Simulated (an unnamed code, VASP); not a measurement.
## InH: VASP beside the unnamed code

One calculation is typed for both programs; each brings its own data sets. How far apart do they land? The cell is generated by rule, not measured, and may not be a known phase. Of the first pair: The cell is taken from a series of runs on this material, whose earlier steps may have relaxed, scaled, displaced or heated it; both programs get it as it stands.

Main program and level: unnamed code; plane waves, with VASP 6.6.1 beside it; PBEsol.

## 1. Starting point

The structure is cubic, space group F-43m (No. 216). Conventional cell: a = 5.084 Å, b = 5.084 Å, c = 5.084 Å, α = 90.00°, β = 90.00°, γ = 90.00°. In has 4 H at 2.20 Å nearest. H has 4 In at 2.20 Å nearest. Farther neighbours are not listed.

Structure file:

```cif
data_structure
_symmetry_space_group_name_H-M 'F-43m'
_symmetry_Int_Tables_number 216
_cell_length_a 5.0836
_cell_length_b 5.0836
_cell_length_c 5.0836
_cell_angle_alpha 90.000
_cell_angle_beta 90.000
_cell_angle_gamma 90.000
_cell_volume 131.38
loop_
_atom_site_label
_atom_site_type_symbol
_atom_site_symmetry_multiplicity
_atom_site_Wyckoff_symbol
_atom_site_fract_x
_atom_site_fract_y
_atom_site_fract_z
_atom_site_occupancy
In1 In 4 a 0.00000 0.00000 0.00000 1
H1 H 4 d 0.25000 0.25000 0.75000 1
```

## 2. VASP: relaxation of cell and atoms, PBEsol, pair 1

The relaxed volume is the usual yardstick between codes: in a stiff, nearly cubic crystal its relative difference is about their pressure difference at one cell divided by the bulk modulus.

Lines of VASP's logs that name or quote its potential files are left out.

The input, INCAR:

```
SYSTEM = InH
PREC = Accurate
ENCUT = 500
EDIFF = 1E-07
NELM = 120
ISMEAR = 0
SIGMA = 0.1
LREAL = .FALSE.
ALGO = Normal
GGA = PS
NBANDS = 13
LORBIT = 11
LWAVE = .FALSE.
LCHARG = .FALSE.
ISIF = 3
IBRION = 2
NSW = 80
EDIFFG = -0.005
LASPH = .TRUE.
GGA_COMPAT = .FALSE.
NELMIN = 4
KPAR = 2
```

The input, POSCAR:

```
InH
1.0
    0.0000000000      2.5418060000      2.5418060000
    2.5418060000      0.0000000000      2.5418060000
    2.5418060000      2.5418060000      0.0000000000
In H
1 1
Direct
    0.0000000000      0.0000000000      0.0000000000
    0.2500000000      0.2500000000      0.2500000000
```

The input, KPOINTS:

```
Automatic mesh
0
Gamma
12 12 12
0 0 0
```

PAW data sets: In_d and H (PBE family, release 64).

The run is started by

```
> mpirun -np 2 vasp_std
```

Numbers of over 12 decimals in the logs are rounded to 6 here.

The program printed:

```text
[banner, memory and clock lines left out]
running    2 mpi-ranks, on    1 nodes
 distrk:  each k-point on    1 cores,    2 groups
 distr:  one band on    1 cores,    1 groups

 POSCAR found type information on POSCAR InH
 POSCAR found :  2 types and       2 ions
|                                                                             |
|               ----> ADVICE to this user running VASP <----                  |
|                                                                             |
|     You enforced a specific xc type in the INCAR file but a different       |
|     [... a line on the potential file left out ...]
|     I HOPE YOU KNOW WHAT YOU ARE DOING!                                     |
|                                                                             |

 LDA part: xc-table for (Slater+PW92), standard interpolation
 POSCAR, INCAR and KPOINTS ok, starting setup
 FFT: planning ... GRIDC
 FFT: planning ... GRID_SOFT
 FFT: planning ... GRID
 WAVECAR not read
 entering main loop
       N       E                     dE             d eps       ncg     rms          rms(c)
DAV:   1     0.805093738192E+02    0.80509E+02   -0.66342E+03  1900   0.130E+03
DAV:   2    -0.106303607882E+01   -0.81572E+02   -0.78739E+02  1962   0.287E+02
DAV:   3    -0.550703925644E+01   -0.44440E+01   -0.44064E+01  2297   0.668E+01
DAV:   4    -0.561492879979E+01   -0.10789E+00   -0.10786E+00  2389   0.105E+01
DAV:   5    -0.561969608395E+01   -0.47673E-02   -0.47672E-02  2634   0.197E+00    0.311E+00
DAV:   6    -0.543131930221E+01    0.18838E+00   -0.21348E-01  2533   0.656E+00    0.152E+00
DAV:   7    -0.540231900325E+01    0.29000E-01   -0.80989E-02  2786   0.271E+00    0.436E-01
DAV:   8    -0.540267249057E+01   -0.35349E-03   -0.82684E-03  2327   0.100E+00    0.142E-01
DAV:   9    -0.540269359529E+01   -0.21105E-04   -0.12227E-04  2760   0.111E-01    0.108E-01
DAV:  10    -0.540271240095E+01   -0.18806E-04   -0.26463E-05  2357   0.798E-02    0.214E-02
DAV:  11    -0.540271583990E+01   -0.34389E-05   -0.23776E-06  2227   0.151E-02    0.296E-03
DAV:  12    -0.540271573032E+01    0.10958E-06   -0.10462E-07  2211   0.253E-03    0.746E-04
DAV:  13    -0.540271565760E+01    0.72719E-07   -0.13706E-08  1176   0.988E-04
   1 F= -.54027157E+01 E0= -.54002478E+01  d E =-.540272E+01
 curvature:   0.00 expect dE= 0.000E+00 dE for cont linesearch  0.000E+00
 trial: gam= 0.00000 g(F)=  0.129E-47 g(S)=  0.187E-04 ort = 0.000E+00 (trialstep = 0.100E+01)
 search vector abs. value=  0.187E-04
 bond charge predicted
       N       E                     dE             d eps       ncg     rms          rms(c)
DAV:   1    -0.540294052394E+01   -0.22479E-03   -0.46636E-03  2412   0.140E+00    0.863E-02
DAV:   2    -0.540275382640E+01    0.18670E-03   -0.35078E-04  2277   0.414E-01    0.306E-02
DAV:   3    -0.540272922847E+01    0.24598E-04   -0.74197E-05  2681   0.180E-01    0.117E-02
DAV:   4    -0.540272905416E+01    0.17431E-06   -0.24153E-06  2112   0.147E-02    0.666E-03
DAV:   5    -0.540272936306E+01   -0.30891E-06   -0.46634E-07  2187   0.405E-03    0.222E-03
DAV:   6    -0.540272964154E+01   -0.27848E-06   -0.78732E-08  1639   0.244E-03    0.445E-04
DAV:   7    -0.540272963103E+01    0.10512E-07   -0.16118E-08   996   0.204E-03
   2 F= -.54027296E+01 E0= -.54002675E+01  d E =-.139734E-04
 trial-energy change:   -0.000014  1 .order   -0.000014   -0.000019   -0.000009
 step:   1.9612(harm=  1.9612)  dis= 0.00000  next Energy=    -5.402734 (dE=-0.184E-04)
 reached required accuracy - stopping structural energy minimisation
```

Parts of OUTCAR (step 2):

```text
ion  position               nearest neighbor table
   1  0.000  0.000  0.000-   2 2.20   2 2.20   2 2.20   2 2.20
   2  0.250  0.250  0.250-   1 2.20   1 2.20   1 2.20   1 2.20

  LATTYP: Found a face centered cubic cell.
 ALAT       =     5.0836120000

 Subroutine GETGRP returns: Found 24 space group operations
 (whereof 24 operations were pure point group operations)

The static configuration has the point symmetry T_d .

 Found     72 irreducible k-points:

   k-points           NKPTS =     72   k-points in BZ     NKDIM =     72   number of bands    NBANDS=     13

   dimension x,y,z NGX =    28 NGY =   28 NGZ =   28
   dimension x,y,z NGXF=    56 NGYF=   56 NGZF=   56

   ENCUT  =  500.0 eV  36.75 Ry    6.06 a.u.   6.55  6.55  6.55*2*pi/ulx,y,z

   NELECT =      14.0000    total number of electrons

 k-points in reciprocal lattice and weights: Automatic mesh
   0.00000000  0.00000000  0.00000000       0.001
   0.08333333  0.00000000  0.00000000       0.005
   0.16666667  0.00000000  0.00000000       0.005
   0.25000000  0.00000000  0.00000000       0.005
   0.33333333  0.00000000  0.00000000       0.005
   0.41666667  0.00000000  0.00000000       0.005
   0.50000000  0.00000000  0.00000000       0.002
   0.08333333  0.08333333  0.00000000       0.003
   0.16666667  0.08333333  0.00000000       0.014
[...]
-0.33333333  0.50000000  0.16666667       0.007
  -0.25000000  0.50000000  0.25000000       0.003

 average (electrostatic) potential at core
       1 -95.2684       2 -31.0357

 E-fermi :   5.8835

 k-point     1 :       0.0000    0.0000    0.0000
  band No.  band energies     occupation
    ...
      2      -8.7556      2.00000
      3      -8.7556      2.00000
      4      -8.6390      2.00000
      5      -8.6390      2.00000
      6      -4.2733      2.00000
      7       8.7587      0.00000
      8      13.8888      0.00000
      9      13.8888      0.00000
     10      13.8888      0.00000
     11      16.6071      0.00000
    ...

 k-point     2 :       0.0833    0.0000    0.0000
  band No.  band energies     occupation
    ...
      2      -8.7485      2.00000
      3      -8.7485      2.00000
      4      -8.6395      2.00000
      5      -8.6395      2.00000
      6      -4.1503      2.00000
      7       8.5518      0.00000
      8      12.6169      0.00000
      9      13.6170      0.00000
     10      13.6170      0.00000
     11      17.0000      0.00000
    ...

 k-point     3 :       0.1667    0.0000    0.0000
  band No.  band energies     occupation
    ...
      2      -8.7334      2.00000
      3      -8.7334      2.00000
      4      -8.6364      2.00000
      5      -8.6364      2.00000
      6      -3.7803      2.00000
      7       7.7100      0.00000
      8      11.1479      0.00000
      9      13.0891      0.00000
     10      13.0891      0.00000
     11      17.6087      0.00000
    ...

  Total       -0.0078815     -0.0078815     -0.0078815      0.0000000      0.0000000     -0.0000000
  in kB       -0.3849195     -0.3849195     -0.3849195      0.0000000      0.0000000     -0.0000000
  external PRESSURE =      -0.3849195 kB  Pullay stress =       0.0000000 kB

  energy-cutoff  :      500.00
  volume of cell :       32.81
      direct lattice vectors                 reciprocal lattice vectors
     0.000000000  2.540820045  2.540820045    -0.196786861  0.196786861  0.196786861
     2.540820045  0.000000000  2.540820045     0.196786861 -0.196786861  0.196786861
     2.540820045  2.540820045  0.000000000     0.196786861  0.196786861 -0.196786861

 POSITION                                       TOTAL-FORCE (eV/Angst)
 -----------------------------------------------------------------------------------
      0.00000      0.00000      0.00000        -0.000000      0.000000     -0.000000
      1.27041      1.27041      1.27041         0.000000     -0.000000      0.000000
 -----------------------------------------------------------------------------------
    total drift:                               -0.000000     -0.000000     -0.000000

  FREE ENERGIE OF THE ION-ELECTRON SYSTEM (eV)
  ---------------------------------------------------
  free  energy   TOTEN  =        -5.4027296310 eV

  energy  without entropy=       -5.3978054681  energy(sigma->0) =       -5.40026755

 reached required accuracy - stopping structural energy minimisation

 total charge
# of ion       s       p       d       tot
------------------------------------------
    1        1.014   0.456   9.867  11.336
    2        0.455   0.013   0.000   0.467
--------------------------------------------------
tot          1.468   0.469   9.867  11.804

[... 3 further parts left out ...]
```

CONTCAR:

```
InH
   1.00000000000000
     0.0000000000000000    2.5408200451556535    2.5408200451556535
     2.5408200451556540    0.0000000000000000    2.5408200451556535
     2.5408200451556540    2.5408200451556535    0.0000000000000000
  In              H
     1     1
Direct
     0.0000000000000000    0.0000000000000000    0.0000000000000000
     0.2500000000000000    0.2500000000000000    0.2500000000000000
```

The run keeps the 24 symmetry operations of its start, so it cannot find a distortion of lower symmetry.

## 3. The unnamed code: relaxation of cell and atoms, PBEsol, pair 1

The unnamed code runs on its default PAW (the set named soft_2) files.

The same cell, functional, mesh and smearing now go to the unnamed code, which takes its cutoff from its data sets.

The input, input.yaml:

```yaml
crystal:
  lattice:
    - [0.0, 2.5418058941, 2.5418058941]
    - [2.5418058941, 0.0, 2.5418058941]
    - [2.5418058941, 2.5418058941, 0.0]
  atoms:
    - { symbol: In, position: [0.0, 0.0, 0.0] }
    - { symbol: H, position: [0.25, 0.25, 0.25] }
kpoints:
  mp_grid: { grid: [12, 12, 12] }
hamiltonian:
  xc: pbesol
scf:
  occupations: { method: gaussian, width: 0.1 }
output:
  forces: true
  stress: true
  eigenvalues: true
  write_density: true
  write_potential: true
  elf: true
  volumetric_format: npy
relax:
  adjacent_minimum: "off"
  f_tol: 0.005
  max_steps: 80
  cell: { stress_tol: 0.05 }
```

The run is started by

```
> dft run input.yaml --threads 4 --pin off --max-ram 7168MiB --backend cpu --events-out ev --progress --plain --runs-dir out
```

The program printed:

```text
Engine: dft, aarch64-unknown-linux-gnu
Pseudopotentials: kind: paw
Pseudopotential: In, paw, valence charge 13, recommended cutoff 420 eV (normal), In.paw
Pseudopotential: H, paw, valence charge 1, recommended cutoff 420 eV (normal), H.paw
Functional definition: PBEsol
  exchange = pbesol_x
  correlation = pbesol_c
Crystal: 2 atoms, lattice volume = 32.844 Å³
Basis set: ecut = 420 eV, 645 PW (Γ), exchange–correlation on 50×50×50 points (8 copies of the dense FFT grid, shifted against one another)
Bands: 11, of which v1, the nominal top of the filled ones, is band 7 counted from 1 (6 counted from 0)
Symmetry: 24 space group operations
Space group: F-43m (ITA 216), of the structure as read, at distance tolerance 3.2e-5 Å
k-points: 72 of 1728 (time reversal used)
Non-local potential: In, projectors of the file, l = 0: 2, l = 1: 2, l = 2: 2, l = 3: 2
Non-local potential: H, projectors of the file, l = 0: 2, l = 1: 1
PAW form: soft (Blöchl's): semilocal exchange-correlation on the pseudo side does not see the compensation charge
PAW frozen core: In, regenerated for the run's functional, and the local potential with it (the file was generated under x = pbe(κ = 0.804, μ = 0.219515), c = pbe(β = 0.066725))
PAW one-centre angular grid: In, 590 points (default); XC on 64 Gauss nodes
PAW one-centre angular grid: H, 110 points (default); XC on 64 Gauss nodes
Initial density: superposition of atomic densities (neutral atoms: chi_scale 0, normalization atom), corrected by the library's trained network
Initial wavefunctions: pseudopotential atomic-orbital guess
Functional: x = pbesol(κ = 0.804, μ = 0.123457), c = pbesol(β = 0.046)
SCF iter   1: F=—  HF=-5540.189542 eV  |F-HF|=—  |Δ(HF+E_count)|=         —  Δρ=8.97e-3  dr2=2.86e-2  ethr=1.77e-3  ⟨swp⟩=5.0  Hψ=4673  notcnv=0
preconditioner: auto → none  [metal: Δε(μ)=0.020 eV  Ē_g=17.059 eV  σ=0.100 eV  W_gap=0.11  n_scr=8 (ndim 8)  ℏωp=24.2 eV  f_vac=0.000  D(μ)=0.97/eV (n_scr^D=8)  sad-step TF]
SCF iter   2: F=—  HF=-5540.181353 eV  |F-HF|=—  |Δ(HF+E_count)|=   8.19e-3  Δρ=4.61e-3  dr2=9.09e-3  ethr=2.05e-4  ⟨swp⟩=1.0  Hψ=1368  notcnv=0
SCF iter   3: F=—  HF=-5540.178240 eV  |F-HF|=—  |Δ(HF+E_count)|=   3.11e-3  Δρ=5.74e-4  dr2=5.60e-5  ethr=6.49e-5  ⟨swp⟩=2.0  Hψ=886  notcnv=0
SCF iter   4: F=—  HF=-5540.178253 eV  |F-HF|=—  |Δ(HF+E_count)|=   1.30e-5  Δρ=4.66e-5  dr2=5.91e-7  ethr=4.00e-7  ⟨swp⟩=2.4  Hψ=1300  notcnv=0
iter 5 did not close the SCF: its close was put off for the readings that it lacked (scf_convergence_deferred on its scf_iter line)
SCF iter   5: F=-5540.178253 eV  HF=-5540.178253 eV  |F-HF|=5.84e-8  |Δ(HF+E_count)|=   6.42e-8  Δρ=1.89e-5  dr2=6.10e-8  ethr=4.22e-9  ⟨swp⟩=2.0  Hψ=1262  notcnv=0
SCF iter   6: F=-5540.178253 eV  HF=-5540.178253 eV  |F-HF|=2.10e-8  |Δ(HF+E_count)|=   1.17e-8  Δρ=9.75e-6  dr2=2.15e-8  ethr=4.36e-10  ⟨swp⟩=6.8  Hψ=4703  notcnv=0
SCF 1 converged in 6 iterations: F = -5540.178253 eV  dr2 = 2.15e-8
  greatest PAW one-centre occupation: 0.982 electrons in one spin orbital (limit 2), on the In atom at site 0 (counted from 0), in its partial waves of l = 2
relax step   1: F+E_penalty+E_count = -5540.17825267 eV  Δ(F+E_penalty+E_count) = +0.000e0 eV  max|allowed force component| = 3.319e-16 eV/Å  Δτ_max = 0.0000 Å  P = -0.004 GPa  Ω = 32.844 Å³  (6 SCF iters, dr2 threshold 1.00e-7 eV, accepted)
Initial density: handed on by an earlier stage of this run
Initial wavefunctions: pseudopotential atomic-orbital guess (no wavefunctions were taken with the density)
iter 1 solved again at ethr=1.46e-7 eV; its pass at ethr=3.10e-3 eV (dr2=2.04e-5 eV) is discarded
SCF iter   1: F=—  HF=-5540.178255 eV  |F-HF|=—  |Δ(HF+E_count)|=         —  Δρ=8.64e-6  dr2=1.75e-8  ethr=1.46e-7  ⟨swp⟩=2.7  Hψ=6500  notcnv=0
preconditioner: auto → none  [metal: Δε(μ)=0.029 eV  Ē_g=17.122 eV  σ=0.100 eV  W_gap=0.16  n_scr=8 (ndim 8)  ℏωp=24.2 eV  f_vac=0.000  D(μ)=0.99/eV (n_scr^D=8)]
SCF iter   2: F=—  HF=-5540.178253 eV  |F-HF|=—  |Δ(HF+E_count)|=   2.18e-6  Δρ=1.74e-6  dr2=4.63e-10  ethr=1.25e-10  ⟨swp⟩=2.2  Hψ=1308  notcnv=0
SCF iter   3: F=—  HF=-5540.178253 eV  |F-HF|=—  |Δ(HF+E_count)|=  1.42e-10  Δρ=3.98e-7  dr2=4.72e-11  ethr=1.00e-12  ⟨swp⟩=6.9  Hψ=4234  notcnv=0
SCF iter   4: F=-5540.178253 eV  HF=-5540.178253 eV  |F-HF|=9.09e-13  |Δ(HF+E_count)|=  1.27e-11  Δρ=1.29e-7  dr2=2.73e-12  ethr=1.00e-12  ⟨swp⟩=5.7  Hψ=2914  notcnv=0
SCF 2 converged in 4 iterations: F = -5540.178253 eV  dr2 = 2.73e-12
relax step   2: F+E_penalty+E_count = -5540.17825268 eV  Δ(F+E_penalty+E_count) = -1.094e-8 eV  max|allowed force component| = 2.950e-16 eV/Å  Δτ_max = 0.0000 Å  P = -0.004 GPa  Ω = 32.844 Å³  stress off target by 4.20e-3 GPa  SCF on the basis re-selected at this cell (its energy is not comparable with the rows above)  (4 SCF iters)
basis re-selected at this cell: Δ(F+E_penalty+E_count) = -1.094e-8 eV, ΔP = -0.000 GPa vs the last step (what re-selecting the basis moved, of the pressure what is left beyond the Pulay correction that the steps carried, after the strain that the cell walked since its last selection, with what the two solves' SCF thresholds leave and, on support functions, any second-order correction that the steps lacked; it is no m [...]
SCF converged after 4 iterations
Free energy (F): -5540.178253 eV
Harris-Foulkes:  -5540.178253 eV  (|F-HF|=9.09e-13)
Internal energy: -5540.173315 eV  (E = F + TS)
E sigma→0 (E₀):  -5540.175784 eV
Entropy (-TS):   -0.004938 eV (-2.469 meV/atom)
Fermi energy:    8.126102 eV
--- Per-component energies (eV) ---
  E_band       = -49.977530
  E_kinetic    = 253.841311
  E_local      = -1188.651731  (includes V_loc(G=0)·N_el)
  E_nonlocal   = 368.851627
  E_hartree    = 462.961960
  E_xc         = -222.461468
  E_vxc        = -111.341526  (∫ρ·V_xc dr)
  E_paw        = -4081.532971  (= ΣΔE_a)
  E_vpaw       = -298.600089  (= ΣTr[D̂ρ^β])
  E_aug_tail   = -0.001001  (compensation charges beyond the density's cutoff)
  E_ewald      = -1133.416943
  E_core_change = 0.235902  (= ΣΔE_core)
  E_smearing   = -0.004938  (= −TS)
  E_closure    = -0.000000  (closes the sum)
  Σ components = -5540.178253   (vs F -5540.178253, Δ=0.00e0)
--- Forces (eV/Å), atoms counted from 1 ---
  atom   1  In     0.00000000    -0.00000000     0.00000000
  atom   2  H      0.00000000    -0.00000000    -0.00000000
  max |Σ_I F_I| component: 5.94e-16 eV/Å
--- Stress (GPa, compression-positive) ---
       -0.004204      -0.000000       0.000000
       -0.000000      -0.004204      -0.000000
        0.000000      -0.000000      -0.004204
  P = ⅓ Tr σ = -0.0042 GPa (-0.042 kbar)
--- Band table (eV; the first three rows and the last of 72) ---
  k-point 0: bands = [... 3 lower, -6.4099, -6.4099, -2.0226, 10.9981, 16.1230, 16.1230, 16.1230, 18.8367]
  k-point 1: bands = [... 3 lower, -6.4104, -6.4104, -1.8996, 10.7914, 14.8528, 15.8517, 15.8517, 19.2288]
  k-point 2: bands = [... 3 lower, -6.4074, -6.4074, -1.5301, 9.9493, 13.3851, 15.3244, 15.3244, 19.8360]
  k-point 71: bands = [... 3 lower, -6.3789, -6.3100, 3.2780, 5.2083, 7.5889, 8.7532, 16.1811, 18.9257]
--- Relaxed structure (1 steps of the walk, 1 accepted, 1 SCFs on fresh bases) ---
  F+E_penalty+E_count = -5540.17825268 eV   max|allowed force component| = 2.950e-16 eV/Å   (the final SCF, on the basis selected at the relaxed cell)
  cell:  # Å, volume = 32.8441 Å³
    - [0.0, 2.5418058941, 2.5418058941]
    - [2.5418058941, 0.0, 2.5418058941]
    - [2.5418058941, 2.5418058941, 0.0]
  atoms:
    - { symbol: In, position: [0.0, 0.0, 0.0] }
    - { symbol: H, position: [0.250000, 0.250000, 0.250000] }
```

Elapsed: 3.8 s, on 4 threads of Arm Neoverse N1, shared host.

The column dr2 measures how far the density is from self-consistency, as an energy; F and HF (Harris–Foulkes) agree once it is small.

## 4. Side by side

Known differences besides the potentials themselves: the cutoff is 420 eV in the unnamed code and 500 eV in VASP; the unnamed code makes its cores anew for this functional, VASP keeps those of its PBE data sets; the unnamed code adds a Pulay correction to the stress that steers its cell, VASP none. Total energies have different zeros and are not compared.

Both answers:

| quantity | unnamed code | VASP | difference |
| --- | --- | --- | --- |
| volume (Å³) | 32.84 | 32.81 | +0.12 % |
| edge a after relaxation, in the typed setting (Å) | 3.595 | 3.593 | +0.04 % |

(Part 1 of 2 ends here.)

[Lines on the potential files, build, host, timing and source positions are cut from VASP's logs without a mark.]

[Logs are printed without paths, hosts, clocks, repeated set-up lines and the standing remarks that a program may print on its own settings, such as how far it seeks lower states.]

[Hosts, paths, dates, database ids (printed as entryN), source tags and the programs' standing remarks are cut or masked in the printed files.]

[VASP runs that did not converge can be left out without a line of their own.]
